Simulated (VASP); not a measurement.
OSZICAR of a VASP run on BaSrTi2O6:

File OSZICAR:
```
       N       E                     dE             d eps       ncg     rms          rms(c)
DAV:   1    -0.155224999322E+03   -0.15522E+03   -0.57075E-03  3588   0.577E-01    0.154E+00
DAV:   2    -0.156125077165E+03   -0.90008E+00   -0.83878E+00  3516   0.909E+00    0.316E+00
DAV:   3    -0.155528811480E+03    0.59627E+00   -0.38635E-01  3504   0.555E+00    0.204E+00
DAV:   4    -0.155290375676E+03    0.23844E+00   -0.22235E-01  3340   0.300E+00    0.131E+00
DAV:   5    -0.155229430082E+03    0.60946E-01   -0.78219E-02  3248   0.128E+00    0.106E+00
DAV:   6    -0.155213212369E+03    0.16218E-01   -0.17406E-02  3176   0.460E-01    0.971E-01
DAV:   7    -0.155204937910E+03    0.82745E-02   -0.19823E-03  3328   0.219E-01    0.839E-01
DAV:   8    -0.155198672902E+03    0.62650E-02   -0.60305E-04  3908   0.174E-01    0.541E-01
DAV:   9    -0.155196969082E+03    0.17038E-02   -0.53238E-04  3512   0.142E-01    0.241E-01
DAV:  10    -0.155197802916E+03   -0.83383E-03   -0.32313E-04  2736   0.726E-02    0.243E-01
DAV:  11    -0.155197898901E+03   -0.95985E-04   -0.41310E-05  3568   0.243E-02    0.241E-01
DAV:  12    -0.155197420644E+03    0.47826E-03   -0.41588E-05  3504   0.468E-02    0.109E-01
DAV:  13    -0.155197447936E+03   -0.27293E-04   -0.42689E-05  3212   0.407E-02    0.196E-02
DAV:  14    -0.155197545458E+03   -0.97522E-04   -0.25208E-05  2708   0.266E-02    0.609E-02
DAV:  15    -0.155197502017E+03    0.43442E-04   -0.95707E-06  3064   0.248E-02    0.108E-02
DAV:  16    -0.155197517677E+03   -0.15661E-04   -0.77871E-06  2688   0.120E-02    0.181E-02
DAV:  17    -0.155197517065E+03    0.61251E-06   -0.10025E-06  1744   0.507E-03
   1 F= -.15519752E+03 E0= -.15519608E+03  d E =-.431208E-02
```

Which electronic solver shows in the log?

It is blocked Davidson (ALGO = Normal, or the opening steps of other solvers). The INCAR had ALGO = Normal.

Can the final energy be trusted as converged?

The calculation finished and met its thresholds. It stopped with EDIFF = 1E-6, NELM = 100 (PBE GGA, plane waves, VASP's PBE PAW potentials (set 64)). That holds for the electronic loop at fixed atoms: this is a single-point run, not a relaxation, and forces of up to 0.24 eV/Å remain.

The cell is a 20-atom slab of SrTiO3 on BaTiO3 with vacuum, both on one in-plane lattice. The stacking is hypothetical: the SrTiO3 part is shifted sideways from perovskite registry, and no Ti–O bond crosses the gap of about 3 Å between the two, so the energy is not that of a bonded epitaxial interface.
